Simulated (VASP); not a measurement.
Given:

```
Mg2Sn
1.0
    0.00000     3.34504     3.38938
    3.44536     0.00000     3.38938
    3.44536     3.34504     0.00000
Mg Sn
2 1
Direct
  0.25000   0.25000   0.25000
  0.75000   0.75000   0.75000
  0.99411   0.00589   0.00589
```

The numbers are results of PBE GGA, VASP's PBE PAW potentials (set 64) (plane waves; VASP), not measurements. Run with 400 eV cut-off, 5×5×5 Γ-centred mesh, Gaussian smearing of 0.050 eV, potentials Mg Sn_d.

Unless said otherwise, spin-orbit coupling is left out, though it shifts the bands of the heavy elements here.

Task: What does the run give for the energy per atom (σ→0), band gap (on the k-mesh) with the smallest direct gap where there is one?

Result: 
```
Item                                                         Value
------------------------  ----------------------------------------
band gap (on the k-mesh)  none (metal, semimetal or under 0.01 eV)
energy per atom (σ→0)                               -2.452 eV/atom
```

Total energies compare only between runs with the same potentials, cut-off and functional.

The compound is Mg2Sn in the antifluorite structure. The cell was not relaxed at this level, atoms are displaced from their ideal sites. The k-mesh is coarse (spacing up to 0.32 per Å, 2π included), so the numbers may not be converged in it.
